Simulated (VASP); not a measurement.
An input for the unnamed code (written as the equivalent of a VASP run, and not itself run):

Unnamed-code input:
```yaml
crystal:
  lattice:
    - [2.1202074, 1.2241022, 6.7359357]
    - [-2.1202074, 1.2241022, 6.7359357]
    - [0.0000000, -2.4482044, 6.7359357]
  atoms:
    - { symbol: Ag, position: [0.5000000, 0.5000000, 0.5000000] }
    - { symbol: Sb, position: [0.0000000, 0.0000000, 0.0000000] }
    - { symbol: Te, position: [0.2432545, 0.2432545, 0.2432545] }
    - { symbol: Te, position: [0.7567455, 0.7567455, 0.7567455] }
kpoints:
  mp_grid: { grid: [10, 10, 10] }
hamiltonian:
  xc: lda
  pseudopotentials: { kind: paw }
scf:
  occupations: { method: tetrahedron }
  max_iter: 100
output: { forces: true, stress: true, eigenvalues: true }
```

Translate this input to VASP (INCAR, KPOINTS, POSCAR, choice of POTCAR).

One answer among several that fit: 
KPOINTS:
```
K-points
0
G
10 10 10
0 0 0
```

File POSCAR:
```
AgSbTe2
1
    2.1202074185     1.2241021878     6.7359357177
   -2.1202074185     1.2241021878     6.7359357177
   -0.0000000000    -2.4482043756     6.7359357177
Ag Sb Te
1 1 2
Direct
  0.5000000000   0.5000000000   0.5000000000
  0.0000000000   0.0000000000   0.0000000000
  0.2432544554   0.2432544554   0.2432544554
  0.7567455446   0.7567455446   0.7567455446
```

### INCAR
```
SYSTEM = AgSbTe2
PREC = Accurate
ENCUT = 400
EDIFF = 1E-7
NELM = 100
ALGO = Normal
LREAL = .FALSE.
LASPH = .TRUE.
ISMEAR = -5
LMAXMIX = 4
LWAVE = .FALSE.
LCHARG = .TRUE.
LORBIT = 11
NEDOS = 601
ISIF = 2
```

POTCAR, in this order: Ag Sb Te (LDA.64 set). Program: vasp_std.

The two are equivalent in intent, not identical: each code has its own PAW files, so the cut-off isn't converted (ENCUT is set for VASP's; basis.ecutwfc is left out, and the unnamed code then takes the one that its files recommend); the unnamed code stops its SCF on the density residual and VASP on the energy change (EDIFF); the unnamed code's lda is the Perdew-Wang form, while the LDA potentials of VASP carry Perdew-Zunger's.

The structure comes from a computed database's AgSbTe2 entry (R-3m); how it stands against other phases isn't given here. It was relaxed first, which changed the volume by -9 %.
